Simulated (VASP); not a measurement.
# ZrSeS in VASP: further runs

One slab, ZrSeS, is run at these levels: PBE+D3(BJ); tasks: single point.

Everything below comes from runs of VASP 6.6.1. Logs are shortened: lines on timing, memory, paths and dates and some standing lists are left out, and cuts for length are marked.

**1. Starting point**

The cell holds a slab with vacuum, 3 atoms: a = 3.603 Å, b = 3.603 Å, c = 32.000 Å, α = 90.00°, β = 90.00°, γ = 120.00°.

The cell was built by a generator and needn't be a form met in nature.

**2. Single point, PBE+D3(BJ)**

The input, INCAR:

```
SYSTEM = ZrSeS
ALGO = Normal
DIPOL = 0.5 0.5 0.500
EDIFF = 1E-6
ENCUT = 520
GGA = PE
IDIPOL = 3
ISIF = 2
ISMEAR = 0
IVDW = 12
LASPH = .True.
LCHARG = .False.
LDIPOL = .True.
LREAL = .False.
LWAVE = .False.
NBANDS = 19
NELM = 100
PREC = Accurate
SIGMA = 0.02
```

The input, KPOINTS:

```
k-points
0
Gamma
  9 9 1
  0 0 0
```

The input, POSCAR:

```
ZrSeS
1.0
    3.6033653361      0.0000000000      0.0000000000
   -1.8016826680      3.1206059202      0.0000000000
    0.0000000000      0.0000000000     32.0000000000
Zr S Se
1 1 1
Direct
    0.0000000000      0.0000000000      0.5025893304
    0.3333333333      0.6666666667      0.5496818697
    0.3333333333      0.6666666667      0.4477287999
```

Potentials or basis: VASP PAW PBE potentials, release 64 (Zr_sv, S, Se).

Launch:

```sh
> cat potpaw_PBE.64/Zr_sv/POTCAR potpaw_PBE.64/S/POTCAR potpaw_PBE.64/Se/POTCAR > POTCAR
> mpirun -np 1 vasp_std > vasp.out
```

OUTCAR:

```text
SYSTEM = ZrSeS
   EDIFF = 1E-6
   ENCUT = 520
   GGA = PE
   ISIF = 2
   ISMEAR = 0
   IVDW = 12
   LASPH = .True.
   LREAL = .False.
   NELM = 100
   PREC = Accurate
 IVDW          = 12

 ion  position               nearest neighbor table
   1  0.000  0.000  0.503-   2 2.57   2 2.57   2 2.57   3 2.72   3 2.72   3 2.72
   2  0.333  0.667  0.550-   1 2.57   1 2.57   1 2.57
   3  0.333  0.667  0.448-   1 2.72   1 2.72   1 2.72

  LATTYP: Found a hexagonal cell.
 ALAT       =     3.6033653361
 C/A-ratio  =     8.8805871776

  Lattice vectors:

 A1 = (   3.6033653361,   0.0000000000,   0.0000000000)
 A2 = (  -1.8016826680,   3.1206059202,   0.0000000000)
 A3 = (   0.0000000000,   0.0000000000,  32.0000000000)

Analysis of symmetry for initial positions (statically):
=====================================================================
 Subroutine PRICEL returns:
 Original cell was already a primitive cell.

 Routine SETGRP: Setting up the symmetry group for a
 hexagonal supercell.

 Subroutine GETGRP returns: Found  6 space group operations
 (whereof  6 operations were pure point group operations)
 out of a pool of 24 trial point group operations.

The static configuration has the point symmetry C_3v.

Analysis of symmetry for dynamics (positions and initial velocities):
=====================================================================
 Subroutine PRICEL returns:
 Original cell was already a primitive cell.

 Routine SETGRP: Setting up the symmetry group for a
 hexagonal supercell.

 Subroutine GETGRP returns: Found  6 space group operations
 (whereof  6 operations were pure point group operations)
 out of a pool of 24 trial point group operations.

The dynamic configuration has the point symmetry C_3v.

 Subroutine INISYM returns: Found  6 space group operations
 (whereof  6 operations are pure point group operations),
 and found     1 'primitive' translations

----------------------------------------------------------------------------------------

                                     Primitive cell

  volume of cell :     359.8299

  direct lattice vectors                    reciprocal lattice vectors
     3.603365336  0.000000000  0.000000000     0.277518349  0.160225294  0.000000000
    -1.801682668  3.120605920  0.000000000     0.000000000  0.320450587  0.000000000
     0.000000000  0.000000000 32.000000000     0.000000000  0.000000000  0.031250000

  length of vectors
     3.603365336  3.603365336 32.000000000     0.320450587  0.320450587  0.031250000

  position of ions in fractional coordinates (direct lattice)
     0.000000000  0.000000000  0.502589330
     0.333333333  0.666666667  0.549681870
     0.333333333  0.666666667  0.447728800

  ion indices of the primitive-cell ions
   primitive index   ion index
                 1           1
                 2           2
                 3           3

----------------------------------------------------------------------------------------

 KPOINTS: k-points

Automatic generation of k-mesh.
 Grid dimensions read from file:
 generate k-points for:    9    9    1

 Generating k-lattice:

  Cartesian coordinates                     Fractional coordinates (reciprocal lattice)
     0.030835372  0.017802810  0.000000000     0.111111111 -0.000000000  0.000000000
     0.000000000  0.035605621  0.000000000     0.000000000  0.111111111  0.000000000
     0.000000000  0.000000000  0.031250000     0.000000000  0.000000000  1.000000000

  Length of vectors
     0.035605621  0.035605621  0.031250000

  Shift w.r.t. Gamma in fractional coordinates (k-lattice)
     0.000000000  0.000000000  0.000000000

 Subroutine IBZKPT returns following result:
 ===========================================

 Found     12 irreducible k-points:

 Following reciprocal coordinates:
            Coordinates               Weight
  0.000000  0.000000  0.000000      1.000000
  0.111111  0.000000  0.000000      6.000000
  0.222222  0.000000  0.000000      6.000000
  0.333333 -0.000000  0.000000      6.000000
  0.444444  0.000000  0.000000      6.000000
  0.111111  0.111111  0.000000      6.000000
  0.222222  0.111111  0.000000     12.000000
  0.333333  0.111111  0.000000     12.000000
  0.444444  0.111111  0.000000      6.000000
  0.222222  0.222222  0.000000      6.000000
  0.333333  0.222222  0.000000     12.000000
  0.333333  0.333333  0.000000      2.000000
   k-points           NKPTS =     12   k-points in BZ     NKDIM =     12   number of bands    NBANDS=     19
   number of dos      NEDOS =    301   number of ions     NIONS =      3
   total plane-waves  NPLWV = 188160
   dimension x,y,z NGX =    28 NGY =   28 NGZ =  240
   dimension x,y,z NGXF=    56 NGYF=   56 NGZF=  480
   ions per type =               1   1   1
   NGX,Y,Z   is equivalent  to a cutoff of  12.92, 12.92, 12.47 a.u.
   NGXF,Y,Z  is equivalent  to a cutoff of  25.84, 25.84, 24.94 a.u.
 SYSTEM =  ZrSeS
   PREC   = accura    normal or accurate (medium, high low for compatibility)
   ISTART =      0    job   : 0-new  1-cont  2-samecut
   ICHARG =      2    charge: 1-file 2-atom 10-const
   ISPIN  =      1    spin polarized calculation?
   LNONCOLLINEAR =      F non collinear calculations
   LSORBIT =      F    spin-orbit coupling
   LASPH  =      T    aspherical Exc in radial PAW
   ENCUT  =  520.0 eV  38.22 Ry    6.18 a.u.   6.70  6.70 59.50*2*pi/ulx,y,z
   NELM   =    100;   NELMIN=  2; NELMDL= -5     # of ELM steps
   EDIFF  = 0.1E-05   stopping-criterion for ELM
[... 8 lines left out ...]
   TEBEG  =    0.0;   TEEND  =   0.0 temperature during run
   PSTRESS=    0.0 pullay stress
   NELECT =      24.0000    total number of electrons
   NUPDOWN=      -1.0000    fix difference up-down
   EMIN   =  10.00;   EMAX   =-10.00  energy-range for DOS
   EFERMI =   0.00;   METHOD = LEGACY
   ISMEAR =     0;   SIGMA  =   0.02  broadening in eV -4-tet -1-fermi 0-gaus
   EFERMI_NEDOS =   21; number of points for ismear=-14 and -15
   IALGO  =     38    algorithm
   IMIX   =      4    mixing-type and parameters
     AMIX     =   0.40;   BMIX     =  1.00
     AMIX_MAG =   1.60;   BMIX_MAG =  1.00
  volume/ion in A,a.u.               =     119.94       809.42
  Fermi-wavevector in a.u.,A,eV,Ry     =   0.663916  1.254618  5.997229  0.440784
  Thomas-Fermi vector in A             =   1.737442
   LORBIT       =      0    0 simple, 1 ext, 2 COOP (PROOUT), +10 PAW based schemes
   GGA     = PE    functional components
   LHFCALC =     F    Hartree Fock is set to
   AEXX    =    0.0000 exact exchange contribution
   IVDW    =    12    specifies the selected vdW correction
   LEPSILON=     F    determine dielectric tensor
   LRPA    =     F    only Hartree local field effects (RPA)
 non-spin polarized calculation
 Gauss-broadening in eV      SIGMA  =   0.02
  energy-cutoff  :      520.00
  volume of cell :      359.83
 maximum number of plane-waves:      9745
 NGX is ok and might be reduce to    28
   NGX = 13   NGY = 13   NGZ =119

 dipolmoment           0.000000      0.000000      0.000004 electrons x Angstroem

 number of electron      24.0000000 magnetization

 dipolmoment           0.000000      0.000000     -0.005398 electrons x Angstroem

 Free energy of the ion-electron system (eV)
  ---------------------------------------------------
  ext. energy  EPLUGINS =         0.00000000
  ---------------------------------------------------
  free energy    TOTEN  =       -20.02558720 eV

  energy without entropy =      -20.02558720  energy(sigma->0) =      -20.02558720

 E-fermi :  -4.1376     XC(G=0):  -2.2383

 val. band max:       -4.4005710670   @ k =   0.1111   0.1111   0.0000
 cond. band min:      -3.4850976751   @ k =   0.4444   0.0000   0.0000
 fundamental gap:      0.9154733919
 Fermi energy:        -4.1376339639

 k-point     1 :       0.0000    0.0000    0.0000
  band No.  band energies     occupation
      1     -52.9681      2.00000
      2     -30.9850      2.00000
      3     -30.9138      2.00000
      4     -30.9138      2.00000
      5     -16.8219      2.00000
      6     -15.7699      2.00000
[... 11 lines left out ...]
     18       0.3511      0.00000
     19       1.7520      0.00000

 k-point     2 :       0.1111    0.0000    0.0000
  band No.  band energies     occupation
      1     -52.9654      2.00000
      2     -30.9774      2.00000
      3     -30.9489      2.00000
      4     -30.9215      2.00000
      5     -16.7080      2.00000
      6     -15.7390      2.00000
[... 11 lines left out ...]
     18       1.0179      0.00000
     19       1.9681      0.00000

 k-point     3 :       0.2222    0.0000    0.0000
  band No.  band energies     occupation
      1     -52.9584      2.00000
      2     -31.0377      2.00000
      3     -30.9566      2.00000
      4     -30.9409      2.00000
      5     -16.4101      2.00000
      6     -15.6553      2.00000
[... 11 lines left out ...]
     18       2.0941      0.00000
     19       2.5226      0.00000

 k-point     4 :       0.3333   -0.0000    0.0000
  band No.  band energies     occupation
      1     -52.9504      2.00000
      2     -31.1359      2.00000
      3     -30.9628      2.00000
      4     -30.9336      2.00000
      5     -16.0560      2.00000
      6     -15.5439      2.00000
[... 143 lines left out ...]
     18       3.3352      0.00000
     19       3.7726      0.00000

 k-point    11 :       0.3333    0.2222    0.0000
  band No.  band energies     occupation
      1     -52.9429      2.00000
      2     -31.1655      2.00000
      3     -31.0465      2.00000
      4     -30.9119      2.00000
      5     -15.7329      2.00000
      6     -15.3877      2.00000
[... 11 lines left out ...]
     18       3.0388      0.00000
     19       4.0685      0.00000

 k-point    12 :       0.3333    0.3333    0.0000
  band No.  band energies     occupation
      1     -52.9415      2.00000
      2     -31.1424      2.00000
      3     -31.0907      2.00000
      4     -30.9079      2.00000
      5     -15.6793      2.00000
      6     -15.3476      2.00000
[... 11 lines left out ...]
     18       3.0853      0.00000
     19       3.6462      0.00000

------------------------ aborting loop because EDIFF is reached ----------------------------------------

 vacuum level on the upper side and lower side of the slab       (xc-potential included)        -0.049         0.036

 Edisp (eV)   -0.80097

 E8    (eV) :    -0.3733

  FORCE on cell =-STRESS in cart. coord.  units (eV):
  Direction    XX          YY          ZZ          XY          YZ          ZX
  --------------------------------------------------------------------------------------
  -------------------------------------------------------------------------------------
  Total      -0.00127    -0.00127     0.01493    -0.00000    -0.00000    -0.00000
  in kB      -0.00566    -0.00566     0.06647    -0.00000    -0.00000    -0.00000
  external pressure =        0.02 kB  Pullay stress =        0.00 kB

 VOLUME and BASIS-vectors are now :
 -----------------------------------------------------------------------------
  energy-cutoff  :      520.00
  volume of cell :      359.83
      direct lattice vectors                 reciprocal lattice vectors
     3.603365336  0.000000000  0.000000000     0.277518349  0.160225294  0.000000000
    -1.801682668  3.120605920  0.000000000     0.000000000  0.320450587  0.000000000
     0.000000000  0.000000000 32.000000000     0.000000000  0.000000000  0.031250000

 POSITION                                       TOTAL-FORCE (eV/Angst)
 -----------------------------------------------------------------------------------
      0.00000      0.00000     16.08286        -0.000000      0.000000      0.004880
     -0.00000      2.08040     17.58982         0.000000     -0.000000      0.007961
     -0.00000      2.08040     14.32732         0.000000      0.000000     -0.012841
 -----------------------------------------------------------------------------------
    total drift:                                0.000000     -0.000000     -0.000011

  FREE ENERGIE OF THE ION-ELECTRON SYSTEM (eV)
  ---------------------------------------------------
  free  energy   TOTEN  =       -20.8265621717 eV

  energy  without entropy=      -20.8265621717  energy(sigma->0) =      -20.82656217

 vacuum level on the upper side and lower side of the slab         2.061         2.148
```

It took 81 s on 1 thread of Intel Xeon 6975P-C (Granite Rapids), shared host; peak memory 0.51 GiB.

What came out:

- Free energy: -20.8266 eV
- Largest force: 0.013 eV/Å
- Band gap on the k mesh: 0.92 eV, indirect (least direct gap 1.21 eV)
- Dispersion energy per atom: -0.267 eV

Forces in eV/Å, atoms in the order of the input:
```
Zr   0.000  0.000  0.005
S    0.000  0.000  0.008
Se   0.000  0.000 -0.013
```

**3. Single point, PBE+D3(BJ)**

The input, INCAR:

```
PREC = Accurate
ENCUT = 520
EDIFF = 1E-6
ISMEAR = 0
SIGMA = 0.02
LREAL = F
LASPH = T
NELM = 80
ALGO = Normal
ISIF = 2
LWAVE = F
LCHARG = F
LDIPOL = T
IDIPOL = 3
DIPOL = 0.5 0.5 0.500
GGA = PE
IVDW = 12
NBANDS = 19
```

The input, KPOINTS:

```
regular mesh
0
Gamma
  9 9 1
```

The input, POSCAR:

```
ZrSeS
1.0
    3.6045771157      0.0000000000      0.0000000000
   -1.8022885578      3.1216553521      0.0000000000
    0.0000000000      0.0000000000     32.0000000000
Zr S Se
1 1 1
Direct
    0.0000000000      0.0000000000      0.5025870997
    0.3333333333      0.6666666667      0.5496410092
    0.3333333333      0.6666666667      0.4477718912
```

Potentials or basis: VASP PAW PBE potentials, release 64 (Zr_sv, S, Se).

Launch:

```sh
> cat potpaw_PBE.64/Zr_sv/POTCAR potpaw_PBE.64/S/POTCAR potpaw_PBE.64/Se/POTCAR > POTCAR
> mpirun -np 1 vasp_std > vasp.out
```

Wall time 80 s (1 thread of Intel Xeon 6975P-C (Granite Rapids), shared host); peak memory 0.51 GiB.

The run converged. Its results:

```
Free energy                : -20.8265 eV
Largest force              : 0.028 eV/Å
Band gap on the k mesh     : 0.92 eV, indirect (least direct gap 1.21 eV)
Dispersion energy per atom : -0.267 eV
```

Forces on the atoms (eV/Å):
```
Zr   0.000  0.000  0.008
S    0.000  0.000  0.020
Se   0.000  0.000 -0.028
```

Levels at points of the mesh, in eV from the valence-band top:
```
           k point  band 8  band 9  band 10  band 11  band 12  band 13  band 14  band 15  band 16  band 17
(0.00, 0.00, 0.00)   -1.67   -1.67    -0.44    -0.13    -0.13     2.26     3.73     3.73     3.89     3.89
```

**4. Single point, PBE+D3(BJ) (the upper layer alone in the bilayer's cell)**

The input, INCAR:

```
SYSTEM = ZrSeS
PREC     = Accurate       ! precision mode
ENCUT    = 520            ! plane-wave cutoff, eV
EDIFF    = 1E-6           ! SCF threshold, eV
ISMEAR   = 0              ! smearing method
SIGMA    = 0.05           ! smearing width, eV
LREAL    = .False.        ! projectors in reciprocal space
LASPH    = .True.         ! aspherical terms in the spheres
NELM     = 100            ! most SCF steps
ALGO     = Normal         ! electronic algorithm
ISIF     = 2              ! what is computed and relaxed
LWAVE    = .False.        ! write WAVECAR
LCHARG   = .False.        ! write CHGCAR
LDIPOL   = .True.       
IDIPOL   = 3            
DIPOL    = 0.5 0.5 0.527
GGA      = PE             ! functional
IVDW     = 12             ! dispersion correction
NBANDS   = 19             ! bands
```

The input, KPOINTS:

```
regular mesh
0
Gamma
  9 9 1
  0 0 0
```

The input, POSCAR:

```
ZrSeS
1.0
    3.6033653361      0.0000000000      0.0000000000
   -1.8016826680      3.1206059202      0.0000000000
    0.0000000000      0.0000000000     24.0249964685
Zr S Se
1 1 1
Direct
    0.0000000000      0.0000000000      0.5231825740
    0.3333333333      0.6666666667      0.4604578506
    0.3333333333      0.6666666667      0.5962538428
```

Launch:

```sh
> cat potpaw_PBE.64/Zr_sv/POTCAR potpaw_PBE.64/S/POTCAR potpaw_PBE.64/Se/POTCAR > POTCAR
> mpirun -np 1 vasp_std > vasp.out
```

Wall time 57 s (1 thread of Intel Xeon 6975P-C (Granite Rapids), shared host); peak memory 0.41 GiB.

It converged, with:

| Item | Value |
| --- | --- |
| Free energy | -20.8269 eV |
| Largest force | 0.013 eV/Å |
| Band gap on the k mesh | 0.92 eV, indirect (least direct gap 1.21 eV) |
| Dispersion energy per atom | -0.267 eV |

Forces in eV/Å, atoms in the order of the input:
```
Zr   0.000  0.000 -0.005
S    0.000  0.000 -0.008
Se   0.000  0.000  0.013
```

Levels at points of the mesh, in eV from the valence-band top:
| k point | band 10 | band 11 | band 12 | band 13 | band 14 | band 15 |
| --- | --- | --- | --- | --- | --- | --- |
| (0.00, 0.00, 0.00) | -0.44 | -0.12 | -0.12 | 2.26 | 3.73 | 3.73 |

**5. The runs side by side**

| cell | smearing | gap on the mesh (eV) | largest force (eV/Å) |
| --- | --- | --- | --- |
| P3m1, 119.94 Å³/atom | gaussian 0.02 eV | 0.92 | 0.01 |
| P3m1, 120.02 Å³/atom | gaussian 0.02 eV | 0.92 | 0.03 |
| the upper layer alone in the bilayer's cell | gaussian 0.05 eV | 0.92 | 0.01 |

Alike in all rows: task single point; level PBE+D3(BJ); potentials or basis VASP PAW PBE potentials, release 64 (Zr_sv, S, Se); no spin polarisation; k mesh 9 × 9 × 1; cutoff (eV) 520.

Total energies depend on the potentials used, so only differences within one code and one set of settings carry meaning.
